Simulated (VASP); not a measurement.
The input files of a VASP run:

### POSCAR
```
HgS
1
    0.0000000000     2.9835000000     2.9835000000
    2.9835000000     0.0000000000     2.9835000000
    2.9835000000     2.9835000000     0.0000000000
Hg S
1 1
Direct
  0.0000000000   0.0000000000   0.0000000000
  0.2500000000   0.2500000000   0.2500000000
```

KPOINTS:
```
Automatic mesh
0
Gamma
6 6 6
0 0 0
```

INCAR:
```
SYSTEM = HgS
PREC = Accurate
ENCUT = 520
EDIFF = 1E-6
NELM = 60
ALGO = Normal
LREAL = .FALSE.
LASPH = .TRUE.
ISMEAR = 0
SIGMA = 0.05
GGA = PE
LMAXMIX = 6
LWAVE = .FALSE.
LCHARG = .FALSE.
ISIF = 2
```

POTCAR, in this order: S Hg (PBE.64 set). Program: vasp_std.

Task: What happens when VASP runs on this input?

Result: There is a fault: POTCAR lists the elements in another order than POSCAR. The run ends without an error. Against the sound run, the pressure decreases by 0.04 GPa.

### standard output
```
 POSCAR found type information on POSCAR HgS
 POSCAR found :  2 types and       2 ions
 Reading from existing POTCAR
 Reading from existing POTCAR
 WARNING: type information on POSCAR and POTCAR are incompatible
 POTCAR overwrites the type information in POSCAR
 typ   1 type information:  Hg S
 WARNING: type information on POSCAR and POTCAR are incompatible
 POTCAR overwrites the type information in POSCAR
 typ   2 type information:  S  Hg
 LDA part: xc-table for (Slater+PW92), standard interpolation
 POSCAR, INCAR and KPOINTS ok, starting setup
 WAVECAR not read
 entering main loop
       N       E                     dE             d eps       ncg     rms          rms(c)
DAV:   1     0.110631080092E+03    0.11063E+03   -0.84568E+03   416   0.123E+03
DAV:   2    -0.395165336795E-01   -0.11067E+03   -0.10462E+03   471   0.284E+02
DAV:   3    -0.496181095135E+01   -0.49223E+01   -0.48909E+01   496   0.579E+01
DAV:   4    -0.499752429182E+01   -0.35713E-01   -0.35703E-01   456   0.538E+00
DAV:   5    -0.499796719511E+01   -0.44290E-03   -0.44290E-03   496   0.615E-01    0.962E+00
DAV:   6    -0.455584701892E+01    0.44212E+00   -0.94218E-01   624   0.150E+01    0.740E+00
DAV:   7    -0.455007443647E+01    0.57726E-02   -0.17845E-01   421   0.348E+00    0.352E+00
DAV:   8    -0.454829070667E+01    0.17837E-02   -0.19809E-02   456   0.207E+00    0.288E-01
DAV:   9    -0.454789991975E+01    0.39079E-03   -0.31231E-03   476   0.942E-01    0.984E-02
DAV:  10    -0.454793092912E+01   -0.31009E-04   -0.28212E-04   446   0.212E-01    0.723E-02
DAV:  11    -0.454793662065E+01   -0.56915E-05   -0.23655E-05   466   0.407E-02    0.745E-02
DAV:  12    -0.454793958091E+01   -0.29603E-05   -0.57541E-06   436   0.154E-02    0.480E-02
DAV:  13    -0.454795815504E+01   -0.18574E-04   -0.21197E-05   416   0.409E-02    0.422E-02
DAV:  14    -0.454795757037E+01    0.58466E-06   -0.27617E-07   328   0.469E-03
   1 F= -.45479576E+01 E0= -.45477790E+01  d E =-.357089E-03
```

File OUTCAR:
```
------------------------ aborting loop because EDIFF is reached ----------------------------------------
  FORCE on cell =-STRESS in cart. coord.  units (eV):
  Direction    XX          YY          ZZ          XY          YZ          ZX
  --------------------------------------------------------------------------------------
  Total        0.2929482      0.2929482      0.2929482     -0.0000000      0.0000000     -0.0000000
  in kB        8.8367651      8.8367651      8.8367651     -0.0000000      0.0000000     -0.0000000
  external PRESSURE =       8.8367651 kB  Pullay stress =       0.0000000 kB
  volume of cell :       53.11
      direct lattice vectors                 reciprocal lattice vectors
     0.000000000  2.983500000  2.983500000    -0.167588403  0.167588403  0.167588403
     2.983500000  0.000000000  2.983500000     0.167588403 -0.167588403  0.167588403
     2.983500000  2.983500000  0.000000000     0.167588403  0.167588403 -0.167588403
  FREE ENERGIE OF THE ION-ELECTRON SYSTEM (eV)
  ---------------------------------------------------
  free  energy   TOTEN  =        -4.5479575704 eV

  energy  without entropy=       -4.5476004817  energy(sigma->0) =       -4.54777903
```
(Selected blocks of OUTCAR.)

To mend it, use POTCAR Hg S of the PBE.64 set.

The mended run (PBE GGA, plane waves, VASP's PBE PAW potentials (set 64)) converges, and its OSZICAR ends with
```
   1 F= -.45479563E+01 E0= -.45477778E+01  d E =-.357089E-03
```

The compound is HgS in the zinc blende structure, metacinnabar; cinnabar is the stable form. The cell was not relaxed at this level.
